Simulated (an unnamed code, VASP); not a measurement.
# GaH3: VASP beside the unnamed code, part 2 of 2

Wanted: the spread between two codes on one cell, functional and k mesh. The cell is generated by rule, not measured, and may not be a known phase. The cell is taken from a series of runs on this material, whose earlier steps may have relaxed, scaled, displaced or heated it; both programs get it as it stands.

VASP 6.6.1 and the unnamed code.

So far: The starting structure; the unnamed code: relaxation of cell and atoms, LDA.

**3. VASP: relaxation of cell and atoms, LDA**

Level of this step: LDA; plane waves and PAW (Ga_d, H); invented cell (VASP).

The same cell, functional (in two slightly different forms), mesh and smearing now go to VASP, with its own data sets.

Lines of VASP's logs that name or quote its potential files are left out.

INCAR

```
SYSTEM = GaH3
PREC = Accurate
ENCUT = 500
EDIFF = 1E-07
NELM = 120
ISMEAR = 1
SIGMA = 0.15
LREAL = .FALSE.
ALGO = Normal
GGA = PW92
NBANDS = 24
LORBIT = 11
LWAVE = .FALSE.
LCHARG = .FALSE.
ISIF = 3
IBRION = 2
NSW = 80
EDIFFG = -0.005
LASPH = .TRUE.
GGA_COMPAT = .FALSE.
NELMIN = 4
KPAR = 2
```

POSCAR

```
GaH3
1.0
    3.4375100000      3.4375100000      0.0000000000
    3.4375100000      0.0000000000      3.4375100000
    3.4375100000      0.0000000000     -3.4375100000
Ga H
2 6
Direct
    0.0000000000      0.0000000000      0.0000000000
    0.0000000000      0.5000000000      0.5000000000
    0.0164563400      0.7500000000      0.7335436600
    0.9835436600      0.2500000000      0.2664563400
    0.5000000000      0.7664563400      0.7500000000
    0.5000000000      0.2335436600      0.2500000000
    0.0164563400      0.7335436600      0.2335436600
    0.9835436600      0.2664563400      0.7664563400
```

KPOINTS

```
Automatic mesh
0
Gamma
10 10 10
0 0 0
```

PAW data sets: Ga_d and H (LDA family, release 64).

On the command line:

```sh
$ mpirun -np 2 vasp_std
```

Numbers of over 12 decimals in the logs are rounded to 6 here.

The program printed:

```text
[banner, memory and clock lines left out]
running    2 mpi-ranks, on    1 nodes
 distrk:  each k-point on    1 cores,    2 groups
 distr:  one band on    1 cores,    1 groups

 POSCAR found type information on POSCAR GaH
 POSCAR found :  2 types and       8 ions
|                                                                             |
|               ----> ADVICE to this user running VASP <----                  |
|                                                                             |
|     You enforced a specific xc type in the INCAR file but a different       |
|     [... a line on the potential file left out ...]
|     I HOPE YOU KNOW WHAT YOU ARE DOING!                                     |
|                                                                             |

 LDA part: xc-table for (Slater(with rela. corr.)+PW92), standard interpolation
 POSCAR, INCAR and KPOINTS ok, starting setup
 FFT: planning ... GRIDC
 FFT: planning ... GRID_SOFT
 FFT: planning ... GRID
 WAVECAR not read
 entering main loop
       N       E                     dE             d eps       ncg     rms          rms(c)
DAV:   1     0.181768059271E+03    0.18177E+03   -0.15218E+04  5720   0.188E+03
DAV:   2    -0.642547455908E+01   -0.18819E+03   -0.17754E+03  6056   0.416E+02
DAV:   3    -0.270286495110E+02   -0.20603E+02   -0.20460E+02  6736   0.111E+02
DAV:   4    -0.275484031081E+02   -0.51975E+00   -0.51949E+00  6248   0.196E+01
DAV:   5    -0.275576182159E+02   -0.92151E-02   -0.92141E-02  6824   0.256E+00    0.672E+00
DAV:   6    -0.265348204859E+02    0.10228E+01   -0.76864E-01  8088   0.131E+01    0.329E+00
DAV:   7    -0.262310644946E+02    0.30376E+00   -0.52959E-01  7472   0.483E+00    0.492E-01
DAV:   8    -0.262293209382E+02    0.17436E-02   -0.67366E-02  6976   0.335E+00    0.261E-01
DAV:   9    -0.262303906098E+02   -0.10697E-02   -0.85127E-03  7064   0.137E+00    0.964E-02
DAV:  10    -0.262301069926E+02    0.28362E-03   -0.11568E-03  6840   0.503E-01    0.342E-02
DAV:  11    -0.262301399713E+02   -0.32979E-04   -0.18318E-04  7176   0.127E-01    0.127E-02
DAV:  12    -0.262301382104E+02    0.17609E-05   -0.26215E-05  6984   0.449E-02    0.382E-03
DAV:  13    -0.262301382328E+02   -0.22492E-07   -0.19243E-06  6680   0.127E-02    0.171E-03
DAV:  14    -0.262301381179E+02    0.11499E-06   -0.63848E-07  6640   0.131E-02    0.410E-04
DAV:  15    -0.262301381180E+02   -0.15370E-09   -0.30407E-08  3592   0.147E-03
   1 F= -.26230138E+02 E0= -.26230088E+02  d E =-.262301E+02
 curvature:   0.00 expect dE= 0.000E+00 dE for cont linesearch  0.000E+00
 trial: gam= 0.00000 g(F)=  0.969E-06 g(S)=  0.537E-03 ort = 0.000E+00 (trialstep = 0.100E+01)
 search vector abs. value=  0.538E-03
 bond charge predicted
       N       E                     dE             d eps       ncg     rms          rms(c)
DAV:   1    -0.262333408792E+02   -0.32028E-02   -0.34459E-02  6608   0.292E+00    0.307E-01
DAV:   2    -0.262311227037E+02    0.22182E-02   -0.42933E-03  6888   0.111E+00    0.140E-01
DAV:   3    -0.262305789630E+02    0.54374E-03   -0.67669E-04  6776   0.427E-01    0.302E-02
DAV:   4    -0.262305137797E+02    0.65183E-04   -0.15360E-04  6880   0.168E-01    0.282E-03
DAV:   5    -0.262305136949E+02    0.84759E-07   -0.71953E-06  6784   0.296E-02    0.135E-03
DAV:   6    -0.262305137585E+02   -0.63571E-07   -0.79136E-07  7304   0.658E-03
   2 F= -.26230514E+02 E0= -.26230464E+02  d E =-.375641E-03
 trial-energy change:   -0.000376  1 .order   -0.000399   -0.000538   -0.000260
 step:   1.9342(harm=  1.9342)  dis= 0.00012  next Energy=   -26.230659 (dE=-0.520E-03)
 bond charge predicted
       N       E                     dE             d eps       ncg     rms          rms(c)
DAV:   1    -0.262330568670E+02   -0.25432E-02   -0.30064E-02  6592   0.273E+00    0.287E-01
DAV:   2    -0.262311187707E+02    0.19381E-02   -0.37473E-03  6872   0.104E+00    0.131E-01
DAV:   3    -0.262306439342E+02    0.47484E-03   -0.59058E-04  6768   0.399E-01    0.282E-02
DAV:   4    -0.262305870198E+02    0.56914E-04   -0.13431E-04  6904   0.158E-01    0.264E-03
DAV:   5    -0.262305869491E+02    0.70788E-07   -0.62913E-06  6800   0.277E-02    0.127E-03
DAV:   6    -0.262305870037E+02   -0.54649E-07   -0.69414E-07  7280   0.616E-03
   3 F= -.26230587E+02 E0= -.26230537E+02  d E =-.448886E-03
 curvature:  -0.97 expect dE=-0.101E-04 dE for cont linesearch -0.162E-05
 trial: gam= 0.00000 g(F)=  0.478E-05 g(S)=  0.565E-05 ort =-0.301E-04 (trialstep = 0.119E+01)
 search vector abs. value=  0.104E-04
 reached required accuracy - stopping structural energy minimisation
```

Hardware: 2 MPI ranks of Intel Xeon Platinum 8559C (Emerald Rapids), shared host.

Parts of OUTCAR (step 3):

```text
ion  position               nearest neighbor table
   1  0.000  0.000  0.000-   3 1.72   4 1.72   5 1.72   7 1.72   8 1.72   6 1.72
   2  0.000  0.500  0.500-   3 1.72   4 1.72   6 1.72   7 1.72   8 1.72   5 1.72
   3  0.016  0.750  0.734-   1 1.72   2 1.72
   4  0.984  0.250  0.266-   1 1.72   2 1.72
   5  0.500  0.766  0.750-   2 1.72   1 1.72
   6  0.500  0.234  0.250-   1 1.72   2 1.72
   7  0.016  0.734  0.234-   1 1.72   2 1.72
   8  0.984  0.266  0.766-   1 1.72   2 1.72

  LATTYP: Found a face centered cubic cell.
 ALAT       =     6.8750200000

 Subroutine GETGRP returns: Found 12 space group operations
 (whereof  6 operations were pure point group operations)

The static configuration has the point symmetry S_6 .
 The point group associated with its full space group is D_3d.

 Found    116 irreducible k-points:

   k-points           NKPTS =    116   k-points in BZ     NKDIM =    116   number of bands    NBANDS=     24

   dimension x,y,z NGX =    36 NGY =   36 NGZ =   36
   dimension x,y,z NGXF=    72 NGYF=   72 NGZF=   72

   ENCUT  =  500.0 eV  36.75 Ry    6.06 a.u.   8.86  8.86  8.86*2*pi/ulx,y,z

   NELECT =      32.0000    total number of electrons

 k-points in reciprocal lattice and weights: Automatic mesh
   0.00000000  0.00000000  0.00000000       0.001
   0.10000000  0.00000000  0.00000000       0.006
   0.20000000  0.00000000  0.00000000       0.006
   0.30000000  0.00000000  0.00000000       0.006
   0.40000000  0.00000000  0.00000000       0.006
   0.50000000  0.00000000  0.00000000       0.003
   0.00000000  0.10000000  0.00000000       0.006
  -0.10000000  0.00000000 -0.10000000       0.002
   0.20000000  0.10000000  0.00000000       0.012
[...]
0.50000000 -0.20000000  0.30000000       0.006
  -0.20000000 -0.40000000  0.50000000       0.006

 average (electrostatic) potential at core
       1 -70.3302       2 -70.3302       3 -35.3065       4 -35.3065       5 -35.3065
       6 -35.3065       7 -35.3065       8 -35.3065

 E-fermi :   0.7513

 k-point     1 :       0.0000    0.0000    0.0000
  band No.  band energies     occupation
    ...
     11      -9.7316      2.00000
     12      -3.4287      2.00000
     13      -3.4287      2.00000
     14      -3.4251      2.00000
     15      -2.0729      2.00000
     16       1.0111     -0.03434
     17       1.0111     -0.03434
     18       4.7089      0.00000
     19       4.7089      0.00000
     20       4.7273      0.00000
    ...

 k-point     2 :       0.1000    0.0000    0.0000
  band No.  band energies     occupation
    ...
     12      -4.0263      2.00000
     13      -3.4972      2.00000
     14      -3.4944      2.00000
     15      -1.1915      2.00000
     16       0.1798      2.00000
     17       1.0461     -0.01786
     18       4.8039      0.00000
     19       4.8156      0.00000
     20       5.2204      0.00000
     21       6.0616      0.00000
    ...

 k-point     3 :       0.2000    0.0000    0.0000
  band No.  band energies     occupation
    ...
     12      -4.7739      2.00000
     13      -3.6679      2.00000
     14      -3.6642      2.00000
     15      -1.3963      2.00000
     16       0.3924      2.00369
     17       1.1395     -0.00155
     18       5.0736      0.00000
     19       5.0832      0.00000
     20       5.4520      0.00000
     21       5.9930      0.00000
    ...

  Total        0.0117568      0.0117568      0.0117568      0.0093228     -0.0093228     -0.0093228
  in kB        0.2332622      0.2332622      0.2332622      0.1849707     -0.1849707     -0.1849707
  external PRESSURE =       0.2332622 kB  Pullay stress =       0.0000000 kB

  energy-cutoff  :      500.00
  volume of cell :       80.75
      direct lattice vectors                 reciprocal lattice vectors
     3.431142661  3.431142661 -0.001008772    -0.000042850  0.291490960  0.000042850
     3.430133889  0.000000000  3.430133889     0.145788330 -0.145745480  0.145745480
     3.431142661  0.001008772 -3.431142661     0.145745480 -0.145788330 -0.145745480

 POSITION                                       TOTAL-FORCE (eV/Angst)
 -----------------------------------------------------------------------------------
      0.00000      0.00000     -0.00000         0.000000      0.000000      0.000000
      3.43064      0.00050     -0.00050         0.000000     -0.000000     -0.000000
      5.14596      0.05732      0.05581         0.000000      0.002873      0.002873
      5.14646      3.37483     -0.05783         0.000000     -0.002873     -0.002873
      6.91810      1.71633      0.05531         0.002873      0.000000      0.002873
      3.37432      1.71582     -0.05732        -0.002873     -0.000000     -0.002873
      3.37382      0.05682      1.71481        -0.002873      0.002873     -0.000000
      6.91860      3.37533     -1.71683         0.002873     -0.002873      0.000000
 -----------------------------------------------------------------------------------
    total drift:                                0.000000     -0.000000      0.000000

  FREE ENERGIE OF THE ION-ELECTRON SYSTEM (eV)
  ---------------------------------------------------
  free  energy   TOTEN  =       -26.2305870037 eV

  energy  without entropy=      -26.2304368886  energy(sigma->0) =      -26.23053697

 reached required accuracy - stopping structural energy minimisation

 total charge
# of ion       s       p       d       tot
------------------------------------------
    1        0.871   0.868  10.042  11.781
    2        0.871   0.868  10.042  11.781
    3        0.534   0.011   0.000   0.544
    4        0.534   0.011   0.000   0.544
    5        0.534   0.011   0.000   0.544
    6        0.534   0.011   0.000   0.544
    7        0.534   0.011   0.000   0.544
    8        0.534   0.011   0.000   0.544
--------------------------------------------------
tot          4.944   1.799  20.085  26.827

[... 3 further parts left out ...]
```

**4. Side by side**

Known differences besides the potentials themselves: the cutoff is 420 eV in the unnamed code and 500 eV in VASP; VASP's log shows a relativistic correction to its local exchange, the unnamed code's none; the unnamed code adds a Pulay correction to the stress that steers its cell, VASP none. Total energies have different zeros and are not compared.

Compared:

```csv
quantity,unnamed code,VASP,difference
volume (Å³),65.89,80.75,-18.40 %
"edge a after relaxation, in the typed setting (Å)",4.698,4.852,-3.18 %
"edge b after relaxation, in the typed setting (Å)",4.385,4.851,-9.61 %
```

**5. What came out**

| Item | Value |
| --- | --- |
| difference in volume (relaxation of cell and atoms, LDA) | -18 % |

In words: The difference in volume is -18 % (relaxation of cell and atoms, LDA), beyond the 1.2 % picked in this series as the mark of a large difference, as far as the stopping tolerances let one tell. The two walks of the relaxation of cell and atoms, LDA pair probably ended in different structures or states, so their differences don't measure the programs' agreement. What causes the difference of the relaxation of cell and atoms, LDA pair stays open here. 1 further pair of this series is not shown here. Such differences can come from data sets, numerical settings and the points named under the comparisons, not from the functional's error against experiment.

[Lines on the potential files, build, host, timing and source positions are cut from VASP's logs without a mark.]

[Logs are printed without paths, hosts, clocks, repeated set-up lines and the standing remarks that a program may print on its own settings, such as how far it seeks lower states.]

[Hosts, paths, dates, database ids (printed as entryN), source tags and the programs' standing remarks are cut or masked in the printed files.]

[VASP runs that did not converge can be left out without a line of their own.]
